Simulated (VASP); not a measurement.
Computed with r2SCAN meta-GGA, VASP's PBE PAW potentials (set 64) (plane waves; VASP 6.6.1).

VASP ran on this input.

POSCAR:
```
Na2S
1
    0.0000000000     3.2563452419     3.2563452419
    3.2563452419     0.0000000000     3.2563452419
    3.2563452419     3.2563452419     0.0000000000
Na S
2 1
Direct
  0.2500000000   0.2500000000   0.2500000000
  0.7500000000   0.7500000000   0.7500000000
  0.0000000000   0.0000000000   0.0000000000
```

INCAR:
```
SYSTEM = Na2S
PREC = Accurate; ENCUT = 400; LREAL = .FALSE.
LASPH = .TRUE.
EDIFF = 1E-6; NELM = 100; ALGO = Normal
LMIXTAU = .TRUE.
ISMEAR = 0; SIGMA = 0.05
METAGGA = R2SCAN
IBRION = 2; NSW = 60; ISIF = 3
EDIFFG = -0.02
LWAVE = .FALSE.; LCHARG = .FALSE.
```

File KPOINTS:
```
Automatic
0
G
  5 5 5
0 0 0
```

POTCAR, in this order: Na_pv S (PBE.64 set). Program: vasp_std.

What VASP printed:

File OSZICAR:
```
       N       E                     dE             d eps       ncg     rms          rms(c)
DAV:   1     0.127850052890E+03    0.12785E+03   -0.96983E+03   280   0.131E+03
DAV:   2    -0.110922117749E+02   -0.13894E+03   -0.13610E+03   298   0.346E+02
DAV:   3    -0.215476156117E+02   -0.10455E+02   -0.10415E+02   352   0.992E+01
DAV:   4    -0.217117036337E+02   -0.16409E+00   -0.16388E+00   352   0.140E+01
DAV:   5    -0.217158105056E+02   -0.41069E-02   -0.41068E-02   362   0.205E+00    0.376E+00
DAV:   6    -0.190765881566E+02    0.26392E+01   -0.21429E+00   310   0.137E+01    0.397E+00
DAV:   7    -0.185862678371E+02    0.49032E+00   -0.27353E-01   286   0.725E+00    0.200E+00
DAV:   8    -0.197389138848E+02   -0.11526E+01   -0.84825E-01   280   0.563E+00    0.110E+00
DAV:   9    -0.189234885920E+02    0.81543E+00   -0.35779E-01   298   0.550E+00    0.611E-01
DAV:  10    -0.188823774631E+02    0.41111E-01   -0.17582E-01   280   0.507E+00    0.241E-01
DAV:  11    -0.189382755681E+02   -0.55898E-01   -0.12786E-01   280   0.435E+00    0.263E-01
DAV:  12    -0.189585719266E+02   -0.20296E-01   -0.13636E-02   304   0.139E+00    0.183E-01
DAV:  13    -0.189599983089E+02   -0.14264E-02   -0.22279E-02   280   0.147E+00    0.200E-01
DAV:  14    -0.189603390320E+02   -0.34072E-03   -0.51327E-04   364   0.228E-01    0.258E-01
DAV:  15    -0.189584128386E+02    0.19262E-02   -0.12498E-03   280   0.392E-01    0.309E-01
DAV:  16    -0.189670932035E+02   -0.86804E-02   -0.24170E-03   280   0.488E-01    0.417E-01
DAV:  17    -0.189689989423E+02   -0.19057E-02   -0.98880E-04   280   0.423E-01    0.481E-01
DAV:  18    -0.189690630839E+02   -0.64142E-04   -0.21830E-04   280   0.154E-01    0.417E-01
DAV:  19    -0.189689878111E+02    0.75273E-04   -0.53407E-05   292   0.652E-02    0.349E-01
DAV:  20    -0.189689254274E+02    0.62384E-04   -0.86980E-06   304   0.278E-02    0.298E-01
DAV:  21    -0.189688486147E+02    0.76813E-04   -0.14524E-05   292   0.515E-02    0.242E-01
DAV:  22    -0.189687218823E+02    0.12673E-03   -0.47969E-05   280   0.644E-02    0.139E-01
DAV:  23    -0.189687060213E+02    0.15861E-04   -0.33797E-05   280   0.727E-02    0.774E-02
DAV:  24    -0.189686907823E+02    0.15239E-04   -0.24414E-05   280   0.280E-02    0.252E-02
DAV:  25    -0.189686894430E+02    0.13394E-05   -0.79198E-06   280   0.346E-02    0.760E-03
DAV:  26    -0.189686862973E+02    0.31457E-05   -0.11703E-06   236   0.902E-03    0.218E-03
DAV:  27    -0.189686838448E+02    0.24525E-05   -0.53932E-07   200   0.758E-03    0.115E-03
DAV:  28    -0.189686830941E+02    0.75067E-06   -0.80711E-08   140   0.332E-03
   1 F= -.18968683E+02 E0= -.18968683E+02  d E =-.189687E+02
       N       E                     dE             d eps       ncg     rms          rms(c)
DAV:   1    -0.189774654687E+02   -0.87816E-02   -0.21238E-01   340   0.823E+00    0.616E-01
DAV:   2    -0.189713816208E+02    0.60838E-02   -0.83664E-03   334   0.122E+00    0.294E-01
DAV:   3    -0.189699233703E+02    0.14583E-02   -0.27739E-03   340   0.716E-01    0.126E-01
DAV:   4    -0.189699111356E+02    0.12235E-04   -0.39213E-04   280   0.197E-01    0.793E-02
DAV:   5    -0.189694653745E+02    0.44576E-03   -0.56860E-04   280   0.260E-01    0.489E-02
DAV:   6    -0.189699928749E+02   -0.52750E-03   -0.37254E-04   280   0.194E-01    0.762E-03
DAV:   7    -0.189700023370E+02   -0.94621E-05   -0.11434E-05   280   0.345E-02    0.439E-03
DAV:   8    -0.189699981046E+02    0.42324E-05   -0.36585E-07   212   0.843E-03    0.460E-03
DAV:   9    -0.189700078288E+02   -0.97242E-05   -0.10022E-06   200   0.115E-02    0.209E-03
DAV:  10    -0.189700157613E+02   -0.79324E-05   -0.13625E-06   200   0.162E-02    0.963E-04
DAV:  11    -0.189700158111E+02   -0.49801E-07   -0.81102E-08   140   0.417E-03
   2 F= -.18970016E+02 E0= -.18970016E+02  d E =-.133272E-02
       N       E                     dE             d eps       ncg     rms          rms(c)
DAV:   1    -0.189704047983E+02   -0.38904E-03   -0.83855E-03   340   0.165E+00    0.122E-01
DAV:   2    -0.189701852373E+02    0.21956E-03   -0.32673E-04   334   0.243E-01    0.582E-02
DAV:   3    -0.189701416560E+02    0.43581E-04   -0.10991E-04   340   0.143E-01    0.247E-02
DAV:   4    -0.189701445247E+02   -0.28687E-05   -0.15913E-05   280   0.399E-02    0.156E-02
DAV:   5    -0.189701288705E+02    0.15654E-04   -0.24156E-05   280   0.544E-02    0.982E-03
DAV:   6    -0.189701555194E+02   -0.26649E-04   -0.16021E-05   280   0.410E-02    0.147E-03
DAV:   7    -0.189701568943E+02   -0.13749E-05   -0.44220E-07   200   0.686E-03    0.881E-04
DAV:   8    -0.189701566637E+02    0.23061E-06   -0.26985E-08   140   0.256E-03
   3 F= -.18970157E+02 E0= -.18970157E+02  d E =-.147357E-02
```

**OUTCAR**
```
------------------------ aborting loop because EDIFF is reached ----------------------------------------
  FORCE on cell =-STRESS in cart. coord.  units (eV):
  Direction    XX          YY          ZZ          XY          YZ          ZX
  --------------------------------------------------------------------------------------
  Total       -0.0381295     -0.0381295     -0.0381295      0.0000000     -0.0000000     -0.0000000
  in kB       -0.8938476     -0.8938476     -0.8938476      0.0000000     -0.0000000     -0.0000000
  external PRESSURE =      -0.8938476 kB  Pullay stress =       0.0000000 kB
  volume of cell :       68.35
      direct lattice vectors                 reciprocal lattice vectors
     0.000000000  3.245085961  3.245085961    -0.154079123  0.154079123  0.154079123
     3.245085961  0.000000000  3.245085961     0.154079123 -0.154079123  0.154079123
     3.245085961  3.245085961 -0.000000000     0.154079123  0.154079123 -0.154079123
 POSITION                                       TOTAL-FORCE (eV/Angst)
 -----------------------------------------------------------------------------------
      1.62254      1.62254      1.62254         0.000000      0.000000      0.000000
      4.86763      4.86763      4.86763        -0.000000     -0.000000     -0.000000
      0.00000      0.00000      0.00000         0.000000      0.000000      0.000000
 -----------------------------------------------------------------------------------
    total drift:                                0.000000     -0.000000      0.000000
  FREE ENERGIE OF THE ION-ELECTRON SYSTEM (eV)
  ---------------------------------------------------
  free  energy   TOTEN  =       -18.9701566637 eV

  energy  without entropy=      -18.9701566637  energy(sigma->0) =      -18.97015666

 reached required accuracy - stopping structural energy minimisation
```
(Selected blocks of OUTCAR.)

### CONTCAR
```
Na2S
   1.00000000000000
     0.0000000000000000    3.2450859609982943    3.2450859609982943
     3.2450859609982943    0.0000000000000000    3.2450859609982943
     3.2450859609982943    3.2450859609982943   -0.0000000000000000
  Na              S
     2     1
Direct
     0.2500000000000000    0.2500000000000000    0.2500000000000000
     0.7500000000000000    0.7500000000000000    0.7500000000000000
     0.0000000000000000    0.0000000000000000    0.0000000000000000
```

The compound is Na2S in the antifluorite structure. This run relaxes it. Symmetry was kept, so distortions that lower it aren't found. The start is the result of an earlier pass.
